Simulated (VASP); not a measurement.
OSZICAR of a VASP run on Zn$_{36}$FO$_{35}$:

OSZICAR:
```
...
RMM:  10    -0.311868213614E+03    0.19515E-01   -0.55546E-01  1604   0.990E-01    0.754E-01
RMM:  11    -0.311877910809E+03   -0.96972E-02   -0.12036E-01  1638   0.522E-01    0.316E-01
RMM:  12    -0.311883312368E+03   -0.54016E-02   -0.18465E-02  1633   0.232E-01    0.391E-01
RMM:  13    -0.311882503489E+03    0.80888E-03   -0.78281E-03  1597   0.131E-01    0.111E-01
RMM:  14    -0.311882526137E+03   -0.22648E-04   -0.35174E-03  1590   0.739E-02    0.630E-02
RMM:  15    -0.311882566968E+03   -0.40831E-04   -0.54772E-04  1582   0.369E-02    0.147E-02
RMM:  16    -0.311882591076E+03   -0.24108E-04   -0.16982E-04  1242   0.160E-02    0.127E-02
RMM:  17    -0.311882593761E+03   -0.26849E-05   -0.26382E-05  1060   0.736E-03
   1 F= -.31188259E+03 E0= -.31188220E+03  d E =-.311883E+03  mag=     1.0000
       N       E                     dE             d eps       ncg     rms          rms(c)
DAV:   1    -0.312096395998E+03   -0.21380E+00   -0.12147E+02  1745   0.189E+01    0.158E+00
RMM:   2    -0.312209879005E+03   -0.11348E+00   -0.12777E+00  1586   0.249E+00    0.134E+00
RMM:   3    -0.312215794140E+03   -0.59151E-02   -0.15293E-01  1591   0.872E-01    0.713E-01
RMM:   4    -0.312215655225E+03    0.13891E-03   -0.22960E-02  1625   0.343E-01    0.457E-01
RMM:   5    -0.312215348015E+03    0.30721E-03   -0.61164E-03  1570   0.177E-01    0.919E-02
RMM:   6    -0.312215474104E+03   -0.12609E-03   -0.14429E-03  1618   0.625E-02    0.597E-02
RMM:   7    -0.312215466616E+03    0.74876E-05   -0.21169E-04  1488   0.294E-02    0.244E-02
RMM:   8    -0.312215469728E+03   -0.31117E-05   -0.66582E-05  1224   0.124E-02
   2 F= -.31221547E+03 E0= -.31221063E+03  d E =-.332876E+00  mag=     1.0000
       N       E                     dE             d eps       ncg     rms          rms(c)
DAV:   1    -0.312209504380E+03    0.59622E-02   -0.92342E+01  1666   0.164E+01    0.134E+00
RMM:   2    -0.312297476484E+03   -0.87972E-01   -0.99625E-01  1581   0.218E+00    0.125E+00
RMM:   3    -0.312301224137E+03   -0.37477E-02   -0.11266E-01  1590   0.748E-01    0.680E-01
RMM:   4    -0.312300586526E+03    0.63761E-03   -0.17024E-02  1615   0.301E-01    0.478E-01
RMM:   5    -0.312300064737E+03    0.52179E-03   -0.51863E-03  1569   0.168E-01    0.113E-01
RMM:   6    -0.312300135043E+03   -0.70306E-04   -0.10512E-03  1580   0.563E-02    0.703E-02
RMM:   7    -0.312300120178E+03    0.14866E-04   -0.16230E-04  1442   0.242E-02    0.327E-02
RMM:   8    -0.312300118100E+03    0.20776E-05   -0.69475E-05  1274   0.144E-02
   3 F= -.31230012E+03 E0= -.31228975E+03  d E =-.417524E+00  mag=     1.0000
       N       E                     dE             d eps       ncg     rms          rms(c)
DAV:   1    -0.312298844808E+03    0.12754E-02   -0.26053E+01  1580   0.947E+00    0.943E-01
RMM:   2    -0.312348603904E+03   -0.49759E-01   -0.55702E-01  1576   0.155E+00    0.602E-01
RMM:   3    -0.312351328444E+03   -0.27245E-02   -0.68120E-02  1579   0.574E-01    0.324E-01
RMM:   4    -0.312350982468E+03    0.34598E-03   -0.86533E-03  1613   0.224E-01    0.209E-01
RMM:   5    -0.312350656824E+03    0.32564E-03   -0.20962E-03  1569   0.109E-01    0.884E-02
RMM:   6    -0.312350688267E+03   -0.31443E-04   -0.69809E-04  1571   0.457E-02    0.394E-02
RMM:   7    -0.312350673523E+03    0.14744E-04   -0.91184E-05  1366   0.194E-02    0.193E-02
RMM:   8    -0.312350675919E+03   -0.23956E-05   -0.47441E-05  1179   0.116E-02
   4 F= -.31235068E+03 E0= -.31233875E+03  d E =-.505578E-01  mag=     1.0000
       N       E                     dE             d eps       ncg     rms          rms(c)
DAV:   1    -0.312345173138E+03    0.55004E-02   -0.59301E+00  1688   0.450E+00    0.443E-01
RMM:   2    -0.312356476841E+03   -0.11304E-01   -0.12624E-01  1576   0.732E-01    0.289E-01
RMM:   3    -0.312357063332E+03   -0.58649E-03   -0.15199E-02  1586   0.268E-01    0.153E-01
RMM:   4    -0.312356975737E+03    0.87595E-04   -0.18699E-03  1604   0.103E-01    0.100E-01
RMM:   5    -0.312356903834E+03    0.71903E-04   -0.47024E-04  1558   0.514E-02    0.428E-02
RMM:   6    -0.312356912315E+03   -0.84812E-05   -0.15876E-04  1457   0.217E-02    0.195E-02
RMM:   7    -0.312356908884E+03    0.34311E-05   -0.22799E-05  1023   0.929E-03
   5 F= -.31235691E+03 E0= -.31234483E+03  d E =-.567908E-01  mag=     1.0000
       N       E                     dE             d eps       ncg     rms          rms(c)
DAV:   1    -0.312359428861E+03   -0.25165E-02   -0.75142E+00  1649   0.501E+00    0.383E-01
RMM:   2    -0.312368724065E+03   -0.92952E-02   -0.10238E-01  1592   0.643E-01    0.241E-01
RMM:   3    -0.312369110775E+03   -0.38671E-03   -0.11510E-02  1612   0.228E-01    0.142E-01
RMM:   4    -0.312369046070E+03    0.64706E-04   -0.14463E-03  1571   0.908E-02    0.829E-02
RMM:   5    -0.312369004863E+03    0.41207E-04   -0.38118E-04  1570   0.453E-02    0.277E-02
RMM:   6    -0.312369012529E+03   -0.76658E-05   -0.10485E-04  1430   0.186E-02    0.128E-02
RMM:   7    -0.312369011497E+03    0.10320E-05   -0.17457E-05   985   0.857E-03
   6 F= -.31236901E+03 E0= -.31235766E+03  d E =-.121026E-01  mag=     1.0000
       N       E                     dE             d eps       ncg     rms          rms(c)
DAV:   1    -0.312367793748E+03    0.12188E-02   -0.27640E+00  1696   0.304E+00    0.231E-01
RMM:   2    -0.312371237989E+03   -0.34442E-02   -0.38039E-02  1590   0.391E-01    0.146E-01
RMM:   3    -0.312371376100E+03   -0.13811E-03   -0.42983E-03  1611   0.139E-01    0.863E-02
RMM:   4    -0.312371349992E+03    0.26109E-04   -0.53744E-04  1566   0.551E-02    0.504E-02
RMM:   5    -0.312371334240E+03    0.15752E-04   -0.14197E-04  1487   0.276E-02    0.172E-02
RMM:   6    -0.312371337130E+03   -0.28907E-05   -0.39793E-05  1154   0.113E-02
   7 F= -.31237134E+03 E0= -.31236073E+03  d E =-.144282E-01  mag=     1.0000
       N       E                     dE             d eps       ncg     rms          rms(c)
DAV:   1    -0.312369694204E+03    0.16400E-02   -0.17729E+00  1624   0.249E+00    0.226E-01
RMM:   2    -0.312373674280E+03   -0.39801E-02   -0.42801E-02  1573   0.400E-01    0.160E-01
RMM:   3    -0.312373810404E+03   -0.13612E-03   -0.47465E-03  1583   0.149E-01    0.809E-02
RMM:   4    -0.312373789454E+03    0.20950E-04   -0.51869E-04  1568   0.540E-02    0.629E-02
RMM:   5    -0.312373766592E+03    0.22861E-04   -0.13254E-04  1484   0.266E-02    0.247E-02
RMM:   6    -0.312373769633E+03   -0.30402E-05   -0.40370E-05  1135   0.116E-02
   8 F= -.31237377E+03 E0= -.31236358E+03  d E =-.243250E-02  mag=     1.0000
       N       E                     dE             d eps       ncg     rms          rms(c)
DAV:   1    -0.312369756842E+03    0.40098E-02   -0.17392E+00  1656   0.247E+00    0.228E-01
RMM:   2    -0.312373704953E+03   -0.39481E-02   -0.42473E-02  1570   0.398E-01    0.161E-01
RMM:   3    -0.312373831855E+03   -0.12690E-03   -0.46618E-03  1578   0.148E-01    0.819E-02
RMM:   4    -0.312373810612E+03    0.21243E-04   -0.51691E-04  1571   0.543E-02    0.630E-02
RMM:   5    -0.312373788243E+03    0.22369E-04   -0.13227E-04  1486   0.268E-02    0.249E-02
RMM:   6    -0.312373791245E+03   -0.30027E-05   -0.40394E-05  1138   0.116E-02
   9 F= -.31237379E+03 E0= -.31236402E+03  d E =-.245411E-02  mag=     1.0000
       N       E                     dE             d eps       ncg     rms          rms(c)
DAV:   1    -0.312373247267E+03    0.54098E-03   -0.37636E-01  1672   0.115E+00    0.101E-01
RMM:   2    -0.312374071433E+03   -0.82417E-03   -0.88873E-03  1570   0.182E-01    0.706E-02
RMM:   3    -0.312374096957E+03   -0.25524E-04   -0.96816E-04  1571   0.668E-02    0.360E-02
RMM:   4    -0.312374091462E+03    0.54953E-05   -0.10182E-04  1464   0.235E-02    0.276E-02
RMM:   5    -0.312374086169E+03    0.52932E-05   -0.27082E-05  1034   0.120E-02
  10 F= -.31237409E+03 E0= -.31236411E+03  d E =-.274904E-02  mag=     1.0000
       N       E                     dE             d eps       ncg     rms          rms(c)
DAV:   1    -0.312372705231E+03    0.13862E-02   -0.12241E+00  1624   0.202E+00    0.157E-01
RMM:   2    -0.312375215994E+03   -0.25108E-02   -0.26410E-02  1576   0.293E-01    0.954E-02
RMM:   3    -0.312375273224E+03   -0.57230E-04   -0.27383E-03  1584   0.109E-01    0.531E-02
RMM:   4    -0.312375267079E+03    0.61456E-05   -0.29908E-04  1531   0.399E-02    0.418E-02
RMM:   5    -0.312375254023E+03    0.13056E-04   -0.70506E-05  1344   0.193E-02    0.149E-02
RMM:   6    -0.312375255525E+03   -0.15018E-05   -0.19775E-05   958   0.816E-03
  11 F= -.31237526E+03 E0= -.31236549E+03  d E =-.116936E-02  mag=     1.0000
       N       E                     dE             d eps       ncg     rms          rms(c)
DAV:   1    -0.312374378290E+03    0.87573E-03   -0.50929E-01  1624   0.131E+00    0.105E-01
RMM:   2    -0.312375434158E+03   -0.10559E-02   -0.11114E-02  1576   0.190E-01    0.633E-02
RMM:   3    -0.312375459224E+03   -0.25066E-04   -0.11554E-03  1580   0.707E-02    0.343E-02
RMM:   4    -0.312375457610E+03    0.16139E-05   -0.12684E-04  1467   0.261E-02    0.267E-02
RMM:   5    -0.312375452979E+03    0.46315E-05   -0.29158E-05  1044   0.126E-02
  12 F= -.31237545E+03 E0= -.31236582E+03  d E =-.136681E-02  mag=     1.0000
       N       E                     dE             d eps       ncg     rms          rms(c)
DAV:   1    -0.312374216796E+03    0.12408E-02   -0.89891E-01  1624   0.175E+00    0.149E-01
RMM:   2    -0.312376203295E+03   -0.19865E-02   -0.21018E-02  1572   0.267E-01    0.958E-02
RMM:   3    -0.312376255882E+03   -0.52587E-04   -0.22334E-03  1582   0.989E-02    0.503E-02
RMM:   4    -0.312376250921E+03    0.49611E-05   -0.23699E-04  1509   0.357E-02    0.392E-02
RMM:   5    -0.312376241678E+03    0.92429E-05   -0.55774E-05  1298   0.178E-02
  13 F= -.31237624E+03 E0= -.31236651E+03  d E =-.788699E-03  mag=     1.0000
```

Q: Which electronic solver shows in the log?

A: It is blocked Davidson (DAV) for the opening of each ionic step and then RMM-DIIS (RMM). The INCAR had ALGO = Fast.

Q: How was spin treated?

A: Collinear spin (ISPIN = 2): the summary line carries one mag value, 1.00 μB in the cell.

Q: Can the final energy be trusted as converged?

A: Self-consistency was reached. It stopped with EDIFF = 1E-5, NELM = 100, NSW = 60 and EDIFFG = -0.03 after 13 ionic steps (PBE GGA, plane waves, VASP's PBE PAW potentials (set 64)).  The cell is charged, with a uniform compensating background. The supercell is sampled at Γ alone, which is coarse: total energies, pressure and levels can be off, energies of defects by several tenths of an eV.

The cell is a supercell with a defect, built from ZnO (wurtzite): F_O, charge -2. The spin density is spread over the whole cell, so the added electrons sit in conduction-band-like states and not in a level bound to the defect. The total moment is imposed (NUPDOWN), so this need not be the lowest spin state.
